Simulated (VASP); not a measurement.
# Input and output of a VASP r²SCAN single-point calculation on LuSb (strained zincblende)

INCAR

```
LASPH = .TRUE.
PREC = Accurate
ISMEAR = 0
NBANDS = 14
NELM = 120
EDIFF = 1E-7
LCHARG = .FALSE.
NSW = 0
METAGGA = R2SCAN
IBRION = -1
ALGO = Normal
SIGMA = 0.01
LREAL = .FALSE.
ISIF = 2
ENCUT = 520
LWAVE = .FALSE.
```

KPOINTS

```
KPOINTS created by Atomic Simulation Environment
0
Gamma
6 6 6
0 0 0
```

KPOINTS_OPT

```
special points
6
Reciprocal
0.0000000000 0.0000000000 0.0000000000 1
-0.5000000000 -0.5000000000 0.0000000000 1
-0.3750000000 -0.3750000000 0.2500000000 1
-0.3750000000 0.0000000000 0.3750000000 1
0.0000000000 0.0000000000 0.5000000000 1
-0.5000000000 -0.2500000000 0.2500000000 1
```

POSCAR

```
Lu Sb
 1.0000000000000000
     0.0000000000000000    3.2924932576999999    3.4020389107000000
     3.2924932576999999    0.0000000000000000    3.4020389107000000
     3.2924932576999999    3.2924932576999999    0.0000000000000000
 Lu  Sb
   1   1
Cartesian
  0.0000000000000000  0.0000000000000000  0.0000000000000000
  1.6462466288499997  1.6462466288499997  1.7010194553500000
```

VASP ran with the recommended PBE PAW datasets (14 valence electrons in the cell).

Command

```
mpirun -np 1 vasp_std
```

OSZICAR

```
N       E                     dE             d eps       ncg     rms          rms(c)
DAV:   1    -0.147654650245E+02   -0.14765E+02   -0.62305E+03  1248   0.950E+02
DAV:   2    -0.648852692863E+02   -0.50120E+02   -0.46800E+02  1442   0.331E+02
DAV:   3    -0.669168923403E+02   -0.20316E+01   -0.20209E+01  1250   0.461E+01
DAV:   4    -0.669384724278E+02   -0.21580E-01   -0.21563E-01  1242   0.385E+00
DAV:   5    -0.669391580943E+02   -0.68567E-03   -0.68563E-03  1222   0.658E-01    0.227E+01
DAV:   6    -0.651991287632E+02    0.17400E+01   -0.77724E-01  1440   0.175E+01    0.127E+01
DAV:   7    -0.652137705202E+02   -0.14642E-01   -0.51175E-01  1526   0.808E+00    0.222E+00
DAV:   8    -0.652103520265E+02    0.34185E-02   -0.25096E-02  1502   0.184E+00    0.519E-01
DAV:   9    -0.652103231740E+02    0.28852E-04   -0.55322E-03  1512   0.895E-01    0.283E-01
DAV:  10    -0.652103649288E+02   -0.41755E-04   -0.47381E-04  1612   0.221E-01    0.128E-01
DAV:  11    -0.652103856278E+02   -0.20699E-04   -0.78272E-05  1312   0.935E-02    0.393E-02
DAV:  12    -0.652103904517E+02   -0.48239E-05   -0.48479E-06  1490   0.244E-02    0.197E-02
DAV:  13    -0.652103906745E+02   -0.22280E-06   -0.22671E-06  1458   0.189E-02    0.933E-04
DAV:  14    -0.652103905078E+02    0.16668E-06   -0.86155E-08   636   0.289E-03    0.989E-04
DAV:  15    -0.652103904212E+02    0.86630E-07   -0.19902E-08   552   0.563E-03
   1 F= -.65210390E+02 E0= -.65210390E+02  d E =-.183494E-23
       N       E                     dE             ncg
DAV:   1     0.466506197746E+02   -0.26889E+04      246
DAV:   2    -0.258677381453E+03   -0.30533E+03      288
DAV:   3    -0.271731384645E+03   -0.13054E+02      234
DAV:   4    -0.271870654637E+03   -0.13927E+00      240
DAV:   5    -0.271879507669E+03   -0.88530E-02      240
DAV:   6    -0.271879748881E+03   -0.24121E-03      264
DAV:   7    -0.271879753696E+03   -0.48151E-05      240
DAV:   8    -0.271879753875E+03   -0.17889E-06      248
DAV:   9    -0.271879753879E+03   -0.34220E-08      144
```

From OUTCAR

```
k-points           NKPTS =     30   k-points in BZ     NKDIM =     30   number of bands    NBANDS=     14

   NELECT =      14.0000    total number of electrons

   dimension x,y,z NGX =    36 NGY =   36 NGZ =   36
   dimension x,y,z NGXF=    72 NGYF=   72 NGZF=   72

  energy-cutoff  :      520.00
  volume of cell :       73.76
      direct lattice vectors                 reciprocal lattice vectors
     0.000000000  3.292493258  3.402038911    -0.151860600  0.151860600  0.146970688
     3.292493258  0.000000000  3.402038911     0.151860600 -0.151860600  0.146970688
     3.292493258  3.292493258  0.000000000     0.151860600  0.151860600 -0.146970688

 k-points in reciprocal lattice and weights: KPOINTS created by Atomic Simulation Env
   0.00000000  0.00000000  0.00000000       0.005
   0.16666667  0.00000000  0.00000000       0.037
   0.33333333  0.00000000  0.00000000       0.037
   0.50000000  0.00000000  0.00000000       0.019
   0.16666667  0.16666667  0.00000000       0.009
   0.33333333  0.16666667  0.00000000       0.037
   0.50000000  0.16666667  0.00000000       0.037
  -0.33333333  0.16666667  0.00000000       0.037
   ...

 E-fermi :   1.9313

 k-point     1 :       0.0000    0.0000    0.0000
  band No.  band energies     occupation
      1     -25.5257      2.00000
      2     -25.5257      2.00000
      3     -25.5107      2.00000
      4      -6.8470      2.00000
      5       1.2875      2.00000
      6       1.3483      2.00000
      7       1.3483      2.00000
      8       5.3013      0.00000
      9       5.5383      0.00000
     10       5.5602      0.00000
     11       9.0673      0.00000
     12       9.2085      0.00000
     13       9.2085      0.00000
     14       9.8749      0.00000

 k-point     2 :       0.1667    0.0000    0.0000
  band No.  band energies     occupation
      1     -25.5314      2.00000
      2     -25.5266      2.00000
      3     -25.5133      2.00000
      4      -6.6616      2.00000
      5       0.7577      2.00000
      6       1.3683      2.00000
      7       1.4318      2.00000
      8       5.2370      0.00000
      9       5.4041      0.00000
     10       6.3830      0.00000
     11       7.7627      0.00000
     12       9.0054      0.00000
     13       9.0952      0.00000
     14       9.5539      0.00000

 k-point     3 :       0.3333    0.0000    0.0000
  band No.  band energies     occupation
      1     -25.5443      2.00000
      2     -25.5286      2.00000
      3     -25.5170      2.00000
      4      -6.2468      2.00000
      5      -0.0815      2.00000
      6       1.4574      2.00000
      7       1.5772      2.00000
      8       5.3562      0.00000
      9       5.4249      0.00000
     10       5.8431      0.00000
     11       7.3797      0.00000
     12       7.9146      0.00000
     13       7.9465      0.00000
     14      10.1588      0.00000

 k-point     4 :       0.5000    0.0000    0.0000
  band No.  band energies     occupation
      1     -25.5510      2.00000
      2     -25.5296      2.00000
      3     -25.5185      2.00000
      4      -6.0101      2.00000
      5      -0.4428      2.00000
      6       1.4841      2.00000
      7       1.6345      2.00000
      8       5.1309      0.00000
      9       5.7320      0.00000
     10       5.7480      0.00000
     11       6.9703      0.00000
     12       7.1152      0.00000
     13       7.4365      0.00000
     14      11.7650      0.00000

 k-point     5 :       0.1667    0.1667    0.0000
  band No.  band energies     occupation
      1     -25.5280      2.00000
      2     -25.5280      2.00000
      3     -25.5180      2.00000
      4      -6.6055      2.00000
      5       0.6298      2.00000
      6       1.4458      2.00000
      7       1.4458      2.00000
      8       4.7447      0.00000
      9       5.7215      0.00000
     10       6.6880      0.00000
     11       8.0256      0.00000
     12       8.3191      0.00000
     13       8.3191      0.00000
     14       9.4501      0.00000

 k-point     6 :       0.3333    0.1667    0.0000
  band No.  band energies     occupation
      1     -25.5371      2.00000
      2     -25.5302      2.00000
      3     -25.5219      2.00000
      4      -6.2650      2.00000
      5       0.0615      2.00000
      6       1.4032      2.00000
      7       1.5796      2.00000
      8       4.5419      0.00000
      9       5.8214      0.00000
     10       6.0612      0.00000
     11       7.5286      0.00000
     12       7.7924      0.00000
     13       8.3410      0.00000
     14       9.9133      0.00000

 k-point     7 :       0.5000    0.1667    0.0000
  band No.  band energies     occupation
      1     -25.5477      2.00000
      2     -25.5310      2.00000
      3     -25.5231      2.00000
      4      -5.9477      2.00000
      5      -0.2704      2.00000
      6       1.1308      2.00000
      7       1.6861      2.00000
      8       4.6652      0.00000
      9       5.4029      0.00000
     10       5.7832      0.00000
     11       7.0688      0.00000
     12       7.4674      0.00000
     13       8.2150      0.00000
     14      11.1423      0.00000

 k-point     8 :      -0.3333    0.1667    0.0000
  band No.  band energies     occupation
      1     -25.5485      2.00000
      2     -25.5296      2.00000
      3     -25.5211      2.00000
      4      -6.0201      2.00000
      5      -0.1598      2.00000
      6       1.0452      2.00000
      7       1.6876      2.00000
      8       5.0743      0.00000
      9       5.2005      0.00000
     10       5.7924      0.00000
     11       7.1352      0.00000
     12       7.9453      0.00000
     13       8.1513      0.00000
     14      10.2539      0.00000

 k-point     9 :      -0.1667    0.1667    0.0000
  band No.  band energies     occupation
      1     -25.5405      2.00000
      2     -25.5274      2.00000
      3     -25.5160      2.00000
      4      -6.3908      2.00000
      5       0.2795      2.00000
      6       1.2414      2.00000
      7       1.5654      2.00000
      8       5.0488      0.00000
      9       5.4956      0.00000
     10       6.5193      0.00000
     11       7.5175      0.00000
     12       7.8292      0.00000
     13       9.1053      0.00000
     14       9.4599      0.00000

 k-point    10 :       0.3333    0.3333    0.0000
  band No.  band energies     occupation
      1     -25.5328      2.00000
      2     -25.5328      2.00000
      3     -25.5323      2.00000
      4      -6.0533      2.00000
      5      -0.2916      2.00000
      6       1.6973      2.00000
      7       1.6973      2.00000
      8       3.8372      0.00000
      9       5.7443      0.00000
     10       6.0901      0.00000
     11       6.9320      0.00000
     12       6.9320      0.00000
     13       9.0740      0.00000
     14      10.3229      0.00000

 k-point    11 :       0.5000    0.3333    0.0000
  band No.  band energies     occupation
      1     -25.5414      2.00000
      2     -25.5337      2.00000
      3     -25.5319      2.00000
      4      -5.8073      2.00000
      5      -0.4188      2.00000
      6       1.3150      2.00000
      7       1.8005      2.00000
      8       3.8087      0.00000
      9       5.1762      0.00000
     10       5.9679      0.00000
     11       6.7616      0.00000
     12       6.8590      0.00000
     13       9.9937      0.00000
     14      10.6817      0.00000

 k-point    12 :      -0.3333    0.3333    0.0000
  band No.  band energies     occupation
      1     -25.5469      2.00000
      2     -25.5322      2.00000
      3     -25.5287      2.00000
      4      -5.7935      2.00000
      5      -0.0336      2.00000
      6       0.5646      2.00000
      7       1.7923      2.00000
      8       4.1350      0.00000
      9       5.4237      0.00000
     10       5.6179      0.00000
     11       7.0388      0.00000
     12       7.3910      0.00000
     13       9.8137      0.00000
     14      10.0173      0.00000

 k-point    13 :       0.5000    0.5000    0.0000
  band No.  band energies     occupation
      1     -25.5395      2.00000
      2     -25.5351      2.00000
      3     -25.5351      2.00000
      4      -5.7276      2.00000
      5      -0.6835      2.00000
      6       1.8643      2.00000
      7       1.8643      2.00000
      8       3.4958      0.00000
      9       4.8096      0.00000
     10       6.3060      0.00000
     11       6.3123      0.00000
     12       6.3123      0.00000
     13      10.6408      0.00000
     14      10.8304      0.00000

 ...

  Total        1.4034204      1.4034204      1.3474696      0.0000000     -0.0000000      0.0000000
  in kB       30.4845165     30.4845165     29.2691760      0.0000000     -0.0000000      0.0000000
  external PRESSURE =      30.0794030 kB  Pullay stress =       0.0000000 kB

 POSITION                                       TOTAL-FORCE (eV/Angst)
 -----------------------------------------------------------------------------------
      0.00000      0.00000      0.00000         0.000000      0.000000      0.000000
      1.64625      1.64625      1.70102        -0.000000     -0.000000      0.000000
 -----------------------------------------------------------------------------------
    total drift:                                0.000001      0.000001     -0.000001

  FREE ENERGIE OF THE ION-ELECTRON SYSTEM (eV)
  ---------------------------------------------------
  free  energy   TOTEN  =       -65.2103904212 eV

  energy  without entropy=      -65.2103904212  energy(sigma->0) =      -65.21039042
```

```yaml
gap_between_bands_v_and_c: 1.63 eV
least_direct_gap: 1.63 eV
pressure: 3.0 GPa
```

Band v is the last that the valence electrons fill when counted band by band, and c is the next.

The run took about 3.5 min on one core of a shared host (Intel Xeon Platinum 8488C) and held 0.21 GiB at most.
